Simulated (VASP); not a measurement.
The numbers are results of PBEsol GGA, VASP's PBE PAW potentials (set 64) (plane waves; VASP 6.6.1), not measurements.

A VASP calculation is set up with these files.

File KPOINTS:
```
Automatic mesh
0
Gamma
6 6 4
0 0 0
```

**POSCAR**
```
PbI2
1.0
  2.1153895278  -3.6639624265   0.0000000000
  2.1153895278   3.6639624265   0.0000000000
  0.0000000000   0.0000000000   6.5991601774
Pb I
1 2
Cartesian
  0.0000000000   0.0000000000   0.0000000000
  2.1153895278   1.2213232515   1.9457432856
  2.1153895278  -1.2213232515   4.6534168918
```

INCAR:
```
! general
SYSTEM  = PbI2
PREC    = Accurate
ENCUT   = 500   ! plane-wave cut-off (eV)
LREAL   = .FALSE.   ! projection in real space or not
LASPH   = .TRUE.

! electronic loop
EDIFF   = 1E-6   ! SCF stop (eV)
NELM    = 100   ! most electronic steps
ALGO    = Normal
LMAXMIX = 4   ! l cut-off of mixed one-centre charges

! smearing
ISMEAR  = 0   ! Gaussian
SIGMA   = 0.05

! functional
GGA     = PS   ! PBEsol

! ions
IBRION  = 2   ! conjugate gradients
NSW     = 40   ! most ionic steps
ISIF    = 3
EDIFFG  = -0.02   ! ionic stop
PSTRESS = 50   ! kbar

! output
LWAVE   = .FALSE.
LCHARG  = .FALSE.
```

POTCAR, in this order: Pb_d I (PBE.64 set). Program: vasp_std.

Problem. What will the output report for the number of irreducible k-points (NKPTS), largest plane-wave count, number of space-group operations, FFT grid (NGX, NGY, NGZ)?

Solution. 
- number of irreducible k-points (NKPTS) = 24
- largest plane-wave count = 2628
- number of space-group operations = 12
- FFT grid (NGX, NGY, NGZ) = 32 × 32 × 48

The compound is PbI2 in the 1T layered structure. It was relaxed first under an external pressure of 5 GPa.
